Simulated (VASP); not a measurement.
These are PBE GGA, VASP's PBE PAW potentials (set 64) (plane waves; VASP) values and carry that method's errors.

A VASP calculation is set up with these files.

INCAR:
```
SYSTEM = HgSe
PREC = Accurate; ENCUT = 350; LREAL = .False.
LASPH = .True.
EDIFF = 1E-6; NELM = 100; ALGO = Normal
LMAXMIX = 6
ISMEAR = 0; SIGMA = 0.05
GGA = PE
LWAVE = .False.; LCHARG = .True.
```

**POSCAR**
```
HgSe
1
   -0.0000000000     3.1289866763     3.1289866763
    3.1289866763     0.0000000000     3.1289866763
    3.1289866763     3.1289866763     0.0000000000
Hg Se
1 1
Direct
  0.0000000000   0.0000000000   0.0000000000
  0.2500000000   0.2500000000   0.2500000000
```

File KPOINTS:
```
Automatic mesh
0
Gamma
7 7 7
0 0 0
```

POTCAR, in this order: Hg Se (PBE.64 set). Program: vasp_std.

The resulting files:

**OUTCAR**
```
 ion  position               nearest neighbor table
   1  0.000  0.000  0.000-   2 2.71   2 2.71   2 2.71   2 2.71
   2  0.250  0.250  0.250-   1 2.71   1 2.71   1 2.71   1 2.71
  LATTYP: Found a face centered cubic cell.
 ALAT       =     6.2579733526
 Subroutine PRICEL returns:
 Original cell was already a primitive cell.
 Subroutine GETGRP returns: Found 24 space group operations
The static configuration has the point symmetry T_d .
The dynamic configuration has the point symmetry T_d .
 Subroutine INISYM returns: Found 24 space group operations
 Subroutine IBZKPT returns following result:
 Found     20 irreducible k-points:

 Following reciprocal coordinates:
            Coordinates               Weight
  0.000000  0.000000  0.000000      1.000000
  0.142857  0.000000  0.000000      8.000000
  0.285714  0.000000  0.000000      8.000000
  0.428571  0.000000  0.000000      8.000000
  0.142857  0.142857  0.000000      6.000000
  0.285714  0.142857  0.000000     24.000000
  0.428571  0.142857  0.000000     24.000000
 -0.428571  0.142857  0.000000     24.000000
 -0.285714  0.142857  0.000000     24.000000
...
```

OSZICAR:
```
       N       E                     dE             d eps       ncg     rms          rms(c)
DAV:   1     0.867937910159E+02    0.86794E+02   -0.69714E+03   544   0.886E+02
DAV:   2    -0.965319085893E+00   -0.87759E+02   -0.83892E+02   620   0.241E+02
DAV:   3    -0.437392937401E+01   -0.34086E+01   -0.33979E+01   610   0.488E+01
DAV:   4    -0.439011322326E+01   -0.16184E-01   -0.16182E-01   580   0.344E+00
DAV:   5    -0.439020850020E+01   -0.95277E-04   -0.95277E-04   580   0.246E-01    0.688E+00
DAV:   6    -0.409333960813E+01    0.29687E+00   -0.62714E-01   765   0.118E+01    0.547E+00
DAV:   7    -0.408467495191E+01    0.86647E-02   -0.12095E-01   565   0.280E+00    0.255E+00
DAV:   8    -0.408393136570E+01    0.74359E-03   -0.14138E-02   530   0.168E+00    0.199E-01
DAV:   9    -0.408377738581E+01    0.15398E-03   -0.20778E-03   615   0.697E-01    0.729E-02
DAV:  10    -0.408378020012E+01   -0.28143E-05   -0.19924E-04   540   0.201E-01    0.331E-02
DAV:  11    -0.408379790213E+01   -0.17702E-04   -0.54042E-05   550   0.836E-02    0.119E-02
DAV:  12    -0.408379538032E+01    0.25218E-05   -0.12700E-05   570   0.527E-02    0.498E-03
DAV:  13    -0.408379567968E+01   -0.29936E-06   -0.17767E-06   503   0.888E-03
   1 F= -.40837957E+01 E0= -.40836832E+01  d E =-.224874E-03
```

### OUTCAR
```
------------------------ aborting loop because EDIFF is reached ----------------------------------------
  FORCE on cell =-STRESS in cart. coord.  units (eV):
  Direction    XX          YY          ZZ          XY          YZ          ZX
  --------------------------------------------------------------------------------------
  Total       -0.0011216     -0.0011216     -0.0011216     -0.0000000     -0.0000000     -0.0000000
  in kB       -0.0293309     -0.0293309     -0.0293309     -0.0000000     -0.0000000     -0.0000000
  external PRESSURE =      -0.0293309 kB  Pullay stress =       0.0000000 kB
  volume of cell :       61.27
      direct lattice vectors                 reciprocal lattice vectors
     0.000000000  3.128986676  3.128986676    -0.159796142  0.159796142  0.159796142
     3.128986676  0.000000000  3.128986676     0.159796142 -0.159796142  0.159796142
     3.128986676  3.128986676  0.000000000     0.159796142  0.159796142 -0.159796142
  FREE ENERGIE OF THE ION-ELECTRON SYSTEM (eV)
  ---------------------------------------------------
  free  energy   TOTEN  =        -4.0837956797 eV

  energy  without entropy=       -4.0835708061  energy(sigma->0) =       -4.08368324
```
(Selected blocks of OUTCAR.)

**OUTCAR**
```
 val. band max:        0.9642182508   @ k =   0.0000   0.0000   0.0000

 cond. band min:       1.6119390859   @ k =   0.1429   0.0000   0.0000


 Fermi energy:         0.9794467922

 k-point     1 :       0.0000    0.0000    0.0000
  band No.  band energies     occupation
      1     -11.9307      2.00000
      2      -5.7289      2.00000
      3      -5.7289      2.00000
      4      -5.7289      2.00000
      5      -5.1237      2.00000
      6      -5.1237      2.00000
      7      -0.0814      2.00000
      8       0.9642      1.33333
      9       0.9642      1.33333
     10       0.9642      1.33333
     11       6.5497      0.00000
     12       6.5497      0.00000
     13       6.5497      0.00000

 k-point     2 :       0.1429    0.0000    0.0000
  band No.  band energies     occupation
      1     -11.8607      2.00000
      2      -5.6963      2.00000
      3      -5.6963      2.00000
      4      -5.6856      2.00000
      5      -5.1250      2.00000
      6      -5.1250      2.00000
      7      -1.0394      2.00000
      8       0.7945      2.00000
      9       0.7945      2.00000
     10       1.6119      0.00000
     11       6.1593      0.00000
     12       6.7920      0.00000
     13       6.7920      0.00000

 k-point     3 :       0.2857    0.0000    0.0000
  band No.  band energies     occupation
      1     -11.6984      2.00000
      2      -5.6312      2.00000
      3      -5.6312      2.00000
      4      -5.4853      2.00000
      5      -5.1157      2.00000
      6      -5.1157      2.00000
      7      -2.4650      2.00000
      8       0.4432      2.00000
      9       0.4432      2.00000
     10       2.0347      0.00000
     11       6.5193      0.00000
     12       7.1579      0.00000
     13       7.1579      0.00000

 k-point     4 :       0.4286    0.0000    0.0000
  band No.  band energies     occupation
      1     -11.5631      2.00000
      2      -5.5906      2.00000
      3      -5.5906      2.00000
...
```

Unless said otherwise, spin-orbit coupling is left out, though it shifts the bands of the heavy elements here.

The compound is HgSe in the zinc blende structure. It was relaxed first, which changed the volume by +9 %.
